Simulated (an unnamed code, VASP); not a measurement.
**Cross-check of AlAu2 (Au-Al-Au stack, (111) layers) between VASP and the unnamed code**

Wanted: the spread between two codes on one cell, functional and k mesh. The cell is taken from a series of runs on this material, whose earlier steps may have relaxed, scaled, displaced or heated it; both programs get it as it stands.

Main program and level: unnamed code; plane waves, with VASP 6.6.1 beside it; PBEsol.

### 1. The starting structure

The cell holds 3 atoms: 2 Au and 1 Al. Its edges and angles: a = 2.983 Å, b = 2.983 Å, c = 33.153 Å, α = 90.0°, β = 90.0°, γ = 120.0°. It derives from AlAu2. Vacuum lies along c.

Structure file:

```xyz
3
Lattice="2.9835 0.0000 0.0000 -1.4917 2.5838 0.0000 0.0000 0.0000 33.1531" Properties=species:S:1:pos:R:3
Au    2.9835    0.0000    5.8953
Au    1.4917    0.8613    9.7812
Al    0.0000    1.7225    7.8383
```

### 2. VASP: zone-centre phonons, PBEsol

Second derivatives magnify differences that forces hide, and they need a tight electronic threshold.

Lines of VASP's logs that name or quote its potential files are left out.

File INCAR:

```
SYSTEM = AlAu2
PREC = Accurate
ENCUT = 500
EDIFF = 1E-08
NELM = 120
ISMEAR = -1
SIGMA = 0.1
LREAL = .FALSE.
ALGO = Normal
GGA = PS
NBANDS = 18
LASPH = .TRUE.
LORBIT = 11
LWAVE = .FALSE.
LCHARG = .FALSE.
ISIF = 2
IBRION = 8
GGA_COMPAT = .FALSE.
NELMDL = -8
KPAR = 2
```

File POSCAR:

```
AlAu2
1.0
    2.9834793512      0.0000000000      0.0000000000
   -1.4917396756      2.5837689098      0.0000000000
    0.0000000000      0.0000000000     33.1530758754
Au Al
2 1
Direct
    1.0000000000      0.0000000000      0.1778205622
    0.6666666666      0.3333333334      0.2950326976
    0.3333333333      0.6666666667      0.2364266299
```

File KPOINTS:

```
Automatic mesh
0
Gamma
18 18 1
0 0 0
```

PAW data sets: Au and Al (PBE family, release 64).

Command:

```console
$ mpirun -np 2 vasp_std
```

Numbers of over 12 decimals in the logs are rounded to 6 here.

Output:

```text
[banner, memory and clock lines left out]
running    2 mpi-ranks, on    1 nodes
 distrk:  each k-point on    1 cores,    2 groups
 distr:  one band on    1 cores,    1 groups

 POSCAR found type information on POSCAR AuAl
 POSCAR found :  2 types and       3 ions
|                                                                             |
|               ----> ADVICE to this user running VASP <----                  |
|                                                                             |
|     You enforced a specific xc type in the INCAR file but a different       |
|     [... a line on the potential file left out ...]
|     I HOPE YOU KNOW WHAT YOU ARE DOING!                                     |
|                                                                             |

 LDA part: xc-table for (Slater+PW92), standard interpolation
 POSCAR, INCAR and KPOINTS ok, starting setup
 FFT: planning ... GRIDC
 FFT: planning ... GRID_SOFT
 FFT: planning ... GRID
 WAVECAR not read
 entering main loop
       N       E                     dE             d eps       ncg     rms          rms(c)
DAV:   1     0.170520204996E+03    0.17052E+03   -0.84937E+03  1332   0.980E+02
DAV:   2    -0.420796583115E+01   -0.17473E+03   -0.16525E+03  1944   0.194E+02
DAV:   3    -0.132702656571E+02   -0.90623E+01   -0.89436E+01  1512   0.519E+01
DAV:   4    -0.134095285625E+02   -0.13926E+00   -0.13917E+00  2084   0.686E+00
DAV:   5    -0.134106667011E+02   -0.11381E-02   -0.11380E-02  1846   0.505E-01
DAV:   6    -0.134107041997E+02   -0.37499E-04   -0.37498E-04  2108   0.733E-02
DAV:   7    -0.134107058136E+02   -0.16139E-05   -0.16138E-05  1878   0.889E-03
DAV:   8    -0.134107059257E+02   -0.11207E-06   -0.11182E-06  2104   0.183E-03    0.114E+01
DAV:   9    -0.118208638868E+02    0.15898E+01   -0.73858E+00  1374   0.218E+01    0.659E+00
DAV:  10    -0.117597827208E+02    0.61081E-01   -0.43459E-01  1354   0.435E+00    0.328E+00
DAV:  11    -0.117430356795E+02    0.16747E-01   -0.39661E-02  1564   0.100E+00    0.378E-01
DAV:  12    -0.117419387782E+02    0.10969E-02   -0.93399E-03  1734   0.662E-01    0.149E-01
DAV:  13    -0.117417342856E+02    0.20449E-03   -0.16480E-03  1676   0.306E-01    0.589E-02
DAV:  14    -0.117417518051E+02   -0.17520E-04   -0.55813E-05  1840   0.444E-02    0.206E-02
[...]
DAV:  22    -0.117418558319E+02   -0.16948E-05   -0.19591E-07  1176   0.518E-04    0.195E-04
DAV:  23    -0.117418562152E+02   -0.38329E-06   -0.88869E-09  1124   0.263E-04    0.197E-04
DAV:  24    -0.117418564764E+02   -0.26126E-06   -0.15599E-08  1078   0.198E-04    0.841E-05
DAV:  25    -0.117418565288E+02   -0.52336E-07   -0.40401E-09  1238   0.145E-04    0.426E-05
DAV:  26    -0.117418565631E+02   -0.34360E-07   -0.16111E-09  1086   0.714E-05    0.423E-05
DAV:  27    -0.117418565928E+02   -0.29638E-07   -0.74501E-10  1090   0.556E-05    0.616E-06
DAV:  28    -0.117418566031E+02   -0.10322E-07   -0.70294E-11  1044   0.297E-05    0.266E-06
DAV:  29    -0.117418566063E+02   -0.32396E-08    0.20960E-11   912   0.166E-05
   1 F= -.11741857E+02 E0= -.11724866E+02  d E =-.339812E-01
 Linear response reoptimize wavefunctions to high precision
DAV:   1    -0.117418566074E+02   -0.10332E-08    0.29283E-11  1000   0.108E-05
DAV:   2    -0.117418566073E+02    0.40018E-10    0.31233E-11  1002   0.613E-06
 Linear response DOF=           4
 Linear response progress:
  Degree of freedom:   1/  4
       N       E                     dE             d eps       ncg     rms          rms(c)
RMM:   1    -0.272658201970E+00   -0.27266E+00   -0.23451E-01 10040   0.374E+00
RMM:   2    -0.272967630183E+00   -0.30943E-03   -0.33514E-03  8910   0.425E-01    0.102E-01
RMM:   3    -0.272281584168E+00    0.68605E-03   -0.42366E-04  9175   0.130E-01    0.511E-02
RMM:   4    -0.271934359780E+00    0.34722E-03   -0.48521E-04  9576   0.126E-01    0.139E-02
RMM:   5    -0.271900377855E+00    0.33982E-04   -0.27068E-05  9489   0.345E-02    0.591E-03
RMM:   6    -0.271817143024E+00    0.83235E-04   -0.44426E-06  9880   0.121E-02    0.151E-03
RMM:   7    -0.271805436504E+00    0.11707E-04   -0.26481E-07  9975   0.327E-03    0.306E-04
RMM:   8    -0.271797928531E+00    0.75080E-05   -0.16350E-08 10220   0.762E-04    0.103E-04
RMM:   9    -0.271797402049E+00    0.52648E-06   -0.70563E-09 10258   0.168E-04    0.663E-05
RMM:  10    -0.271797810476E+00   -0.40843E-06   -0.44000E-10 10189   0.158E-04    0.191E-05
RMM:  11    -0.271797826093E+00   -0.15617E-07   -0.10511E-08 10202   0.596E-05    0.485E-06
RMM:  12    -0.271797802434E+00    0.23659E-07    0.11435E-08 10399   0.292E-05    0.885E-07
RMM:  13    -0.271797803375E+00   -0.94049E-09    0.48284E-09 10196   0.199E-05    0.640E-07
 first order change of Fermi-energy   0.68039E-04
 force on displaced ion       1 direction 1 :  -1.589  -0.000   0.001
 Linear response progress:
  Degree of freedom:   2/  4
       N       E                     dE             d eps       ncg     rms          rms(c)
RMM:   1    -0.350552548085E+00   -0.35055E+00   -0.24919E-01  2331   0.379E+00
RMM:   2    -0.349215587380E+00    0.13370E-02   -0.46821E-03  2036   0.480E-01    0.126E-01
RMM:   3    -0.349104905845E+00    0.11068E-03   -0.76496E-04  2199   0.177E-01    0.104E-01
RMM:   4    -0.349056064594E+00    0.48841E-04   -0.11733E-04  2225   0.662E-02    0.523E-02
RMM:   5    -0.349209371867E+00   -0.15331E-03   -0.10365E-04  2218   0.629E-02    0.309E-02
RMM:   6    -0.349195768696E+00    0.13603E-04   -0.16137E-05  2222   0.252E-02    0.517E-03
RMM:   7    -0.349154047088E+00    0.41722E-04   -0.71687E-07  2285   0.493E-03    0.253E-03
RMM:   8    -0.349117402045E+00    0.36645E-04   -0.11932E-07  2207   0.239E-03    0.472E-04
RMM:   9    -0.349111319776E+00    0.60823E-05    0.53521E-08  2312   0.714E-04    0.213E-04
RMM:  10    -0.349109570705E+00    0.17491E-05    0.32212E-08  2273   0.282E-04    0.743E-05
RMM:  11    -0.349108413894E+00    0.11568E-05   -0.17947E-08  2302   0.184E-04    0.499E-05
RMM:  12    -0.349108746674E+00   -0.33278E-06   -0.31452E-09  2375   0.122E-04    0.266E-05
RMM:  13    -0.349108788896E+00   -0.42222E-07   -0.38823E-08  2434   0.123E-04    0.173E-05
RMM:  14    -0.349108693390E+00    0.95507E-07    0.13045E-08  2404   0.620E-05    0.912E-06
RMM:  15    -0.349108790988E+00   -0.97598E-07   -0.64226E-08  2407   0.443E-05    0.451E-06
RMM:  16    -0.349108867999E+00   -0.77012E-07   -0.82752E-09  2438   0.437E-05    0.212E-06
RMM:  17    -0.349108876167E+00   -0.81672E-08   -0.85764E-09  2133   0.218E-05    0.116E-06
 first order change of Fermi-energy   0.67508E+00
 force on displaced ion       1 direction 3 :  -0.000   0.000  -5.341
 Linear response progress:
  Degree of freedom:   3/  4
       N       E                     dE             d eps       ncg     rms          rms(c)
RMM:   1    -0.406357150970E-02   -0.40636E-02   -0.29032E-03  6882   0.430E-01
RMM:   2    -0.372514488396E-02    0.33843E-03   -0.11457E-04  5020   0.702E-02    0.407E-02
RMM:   3    -0.370187474212E-02    0.23270E-04   -0.14951E-05  5100   0.235E-02    0.238E-02
RMM:   4    -0.369673971970E-02    0.51350E-05   -0.12180E-05  5406   0.209E-02    0.323E-03
RMM:   5    -0.369424344429E-02    0.24963E-05   -0.59225E-07  5493   0.488E-03    0.750E-04
RMM:   6    -0.369354889784E-02    0.69455E-06   -0.54756E-08  5548   0.155E-03    0.269E-04
RMM:   7    -0.369356862321E-02   -0.19725E-07   -0.64168E-09  5558   0.424E-04    0.991E-05
RMM:   8    -0.369350613617E-02    0.62487E-07   -0.50794E-09  5559   0.119E-04    0.176E-05
RMM:   9    -0.369354252245E-02   -0.36386E-07   -0.53763E-10  5640   0.311E-05    0.761E-06
RMM:  10    -0.369354657137E-02   -0.40489E-08   -0.25757E-10  5626   0.149E-05    0.170E-06
 first order change of Fermi-energy  -0.32080E-04
 force on displaced ion       3 direction 1 :  -3.029   0.000   0.000
 Linear response progress:
  Degree of freedom:   4/  4
       N       E                     dE             d eps       ncg     rms          rms(c)
RMM:   1    -0.189949077557E-01   -0.18995E-01    0.91080E-02  3645   0.112E+00
RMM:   2    -0.195934764417E-01   -0.59857E-03   -0.35821E-03  2075   0.262E-01    0.137E-01
RMM:   3    -0.194214822319E-01    0.17199E-03   -0.19637E-03  2252   0.153E-01    0.108E-01
RMM:   4    -0.192974934431E-01    0.12399E-03   -0.41310E-04  2245   0.580E-02    0.390E-02
RMM:   5    -0.192858570067E-01    0.11636E-04   -0.17655E-04  2204   0.479E-02    0.143E-02
RMM:   6    -0.192749061700E-01    0.10951E-04   -0.29096E-05  2241   0.963E-03    0.476E-03
RMM:   7    -0.192701327720E-01    0.47734E-05   -0.86942E-06  2238   0.569E-03    0.815E-04
RMM:   8    -0.192699505766E-01    0.18220E-06   -0.22336E-06  2263   0.105E-03    0.243E-04
RMM:   9    -0.192697811417E-01    0.16943E-06   -0.55532E-07  2274   0.294E-04    0.608E-05
RMM:  10    -0.192697897649E-01   -0.86231E-08   -0.14857E-07  2308   0.113E-04    0.433E-05
RMM:  11    -0.192697226428E-01    0.67122E-07   -0.70152E-08  2377   0.184E-04    0.454E-05
RMM:  12    -0.192697070943E-01    0.15549E-07   -0.72426E-08  2379   0.543E-05    0.172E-05
RMM:  13    -0.192697069856E-01    0.10871E-09   -0.25278E-07  2403   0.677E-05    0.138E-05
RMM:  14    -0.192696847777E-01    0.22208E-07   -0.98023E-08  2409   0.360E-05    0.582E-06
RMM:  15    -0.192696838610E-01    0.91668E-09   -0.80977E-08  2379   0.170E-05    0.216E-06
 first order change of Fermi-energy   0.20187E-03
 force on displaced ion       3 direction 3 :  -0.000   0.000 -10.503
 Linear response finished
```

Parts of OUTCAR (step 2):

```text
ion  position               nearest neighbor table
   1  0.000  0.000  0.178-   3 2.60   3 2.60   3 2.60
   2  0.667  0.333  0.295-   3 2.60   3 2.60   3 2.60
   3  0.333  0.667  0.236-   2 2.60   1 2.60   2 2.60   1 2.60   2 2.60   1 2.60

  LATTYP: Found a hexagonal cell.
 ALAT       =     2.9834793512
 C/A-ratio  =    11.1122189809

 Subroutine GETGRP returns: Found 12 space group operations
 (whereof  6 operations were pure point group operations)

The static configuration has the point symmetry C_3v.
 The point group associated with its full space group is D_3d.

 Found     37 irreducible k-points:

   k-points           NKPTS =     37   k-points in BZ     NKDIM =     37   number of bands    NBANDS=     18

   dimension x,y,z NGX =    24 NGY =   24 NGZ =  250
   dimension x,y,z NGXF=    48 NGYF=   48 NGZF=  500

   ENCUT  =  500.0 eV  36.75 Ry    6.06 a.u.   5.44  5.44 60.45*2*pi/ulx,y,z

   NELECT =      25.0000    total number of electrons

 k-points in reciprocal lattice and weights: Automatic mesh
   0.00000000  0.00000000  0.00000000       0.003
   0.05555556  0.00000000  0.00000000       0.019
   0.11111111  0.00000000  0.00000000       0.019
   0.16666667  0.00000000  0.00000000       0.019
   0.22222222  0.00000000  0.00000000       0.019
   0.27777778  0.00000000  0.00000000       0.019
   0.33333333  0.00000000  0.00000000       0.019
   0.38888889  0.00000000  0.00000000       0.019
   0.44444444  0.00000000  0.00000000       0.019
[...]
0.33333333  0.27777778  0.00000000       0.037
   0.33333333  0.33333333  0.00000000       0.006

 average (electrostatic) potential at core
       1 -75.7986       2 -75.7986       3 -82.5893

  Total       -0.1944696     -0.1944696      0.1470598      0.0000000     -0.0000000      0.0000000
  in kB       -1.2191633     -1.2191633      0.9219429      0.0000000     -0.0000000      0.0000000
  external PRESSURE =      -0.5054612 kB  Pullay stress =       0.0000000 kB

  energy-cutoff  :      500.00
  volume of cell :      255.56
      direct lattice vectors                 reciprocal lattice vectors
     2.983479351  0.000000000  0.000000000     0.335179126  0.193515758  0.000000000
    -1.491739676  2.583768910  0.000000000     0.000000000  0.387031517  0.000000000
     0.000000000  0.000000000 33.153075875     0.000000000  0.000000000  0.030163114

 POSITION                                       TOTAL-FORCE (eV/Angst)
 -----------------------------------------------------------------------------------
      0.00000      0.00000      5.89530        -0.000000     -0.000000     -0.044106
      1.49174      0.86126      9.78124         0.000000      0.000000      0.044106
     -0.00000      1.72251      7.83827         0.000000     -0.000000      0.000000
 -----------------------------------------------------------------------------------
    total drift:                                0.000000     -0.000000     -0.000049

 Eigenvectors and eigenvalues of the dynamical matrix
 ----------------------------------------------------

   1 f  =   10.082483 THz    63.350109 2PiTHz  336.315429 cm-1    41.697780 meV
             X         Y         Z           dx          dy          dz
      0.000000  0.000000  5.895299     0.000000    0.000000   -0.179080
      1.491740  0.861256  9.781241     0.000000    0.000000   -0.179080
     -0.000000  1.722513  7.838270     0.000000    0.000000    0.967399

   2 f  =    5.414242 THz    34.018684 2PiTHz  180.599662 cm-1    22.391494 meV
             X         Y         Z           dx          dy          dz
      0.000000  0.000000  5.895299    -0.178939   -0.000006    0.000000
      1.491740  0.861256  9.781241    -0.178939   -0.000006   -0.000000
     -0.000000  1.722513  7.838270     0.967451    0.000035    0.000000

   3 f  =    5.414242 THz    34.018684 2PiTHz  180.599662 cm-1    22.391494 meV
             X         Y         Z           dx          dy          dz
      0.000000  0.000000  5.895299    -0.000006    0.178939    0.000000
      1.491740  0.861256  9.781241    -0.000006    0.178939    0.000000
     -0.000000  1.722513  7.838270     0.000035   -0.967451    0.000000

   4 f  =    2.595179 THz    16.305991 2PiTHz   86.565858 cm-1    10.732794 meV
             X         Y         Z           dx          dy          dz
      0.000000  0.000000  5.895299    -0.000000    0.000000   -0.707107
      1.491740  0.861256  9.781241     0.000000   -0.000000    0.707107
     -0.000000  1.722513  7.838270    -0.000000   -0.000000    0.000000

   5 f  =    1.437676 THz     9.033187 2PiTHz   47.955723 cm-1     5.945749 meV
             X         Y         Z           dx          dy          dz
      0.000000  0.000000  5.895299    -0.707107    0.000010    0.000000
      1.491740  0.861256  9.781241     0.707107   -0.000010   -0.000000
     -0.000000  1.722513  7.838270    -0.000000   -0.000000    0.000000

   6 f  =    1.437676 THz     9.033187 2PiTHz   47.955723 cm-1     5.945749 meV
             X         Y         Z           dx          dy          dz
      0.000000  0.000000  5.895299     0.000010    0.707107    0.000000
      1.491740  0.861256  9.781241    -0.000010   -0.707107   -0.000000
     -0.000000  1.722513  7.838270     0.000000    0.000000    0.000000

   7 f/i=    0.000698 THz     0.004387 2PiTHz    0.023288 cm-1     0.002887 meV
             X         Y         Z           dx          dy          dz
      0.000000  0.000000  5.895299    -0.672652   -0.124578   -0.000000
      1.491740  0.861256  9.781241    -0.672652   -0.124578    0.000000
     -0.000000  1.722513  7.838270    -0.248826   -0.046084    0.000000

   8 f/i=    0.000698 THz     0.004387 2PiTHz    0.023288 cm-1     0.002887 meV
             X         Y         Z           dx          dy          dz
      0.000000  0.000000  5.895299    -0.124578    0.672652   -0.000000
      1.491740  0.861256  9.781241    -0.124578    0.672652   -0.000000
     -0.000000  1.722513  7.838270    -0.046084    0.248826    0.000000

   9 f/i=    0.000787 THz     0.004946 2PiTHz    0.026257 cm-1     0.003255 meV
             X         Y         Z           dx          dy          dz
      0.000000  0.000000  5.895299     0.000000    0.000000   -0.684054
      1.491740  0.861256  9.781241     0.000000    0.000000   -0.684054
     -0.000000  1.722513  7.838270     0.000000    0.000000   -0.253258

 ELASTIC MODULI CONTR FROM IONIC RELAXATION (kBar)
 Direction    XX          YY          ZZ          XY          YZ          ZX
 --------------------------------------------------------------------------------
 XX        -176.8592   -172.6023   -210.5039      0.0000      4.9180     -0.0000
 YY        -172.6023   -176.8592   -210.5039      0.0000     -4.9180     -0.0000
 ZZ        -210.5039   -210.5039   -253.6010      0.0000      0.0000     -0.0000
 XY           0.0000      0.0000      0.0000     -2.1284     -0.0000     10.7108
 YZ           4.9180     -4.9180      0.0000     -0.0000    -11.3636      0.0000
 ZX          -0.0000     -0.0000     -0.0000     10.7108      0.0000    -53.8995
 --------------------------------------------------------------------------------
```

[end of part 1 of 2]

[Lines on the potential files, build, host, timing and source positions are cut from VASP's logs without a mark.]

[Logs are printed without paths, hosts, clocks, repeated set-up lines and the standing remarks that a program may print on its own settings, such as how far it seeks lower states.]

[Hosts, paths, dates, database ids (printed as entryN), source tags and the programs' standing remarks are cut or masked in the printed files.]

[VASP runs that did not converge can be left out without a line of their own.]
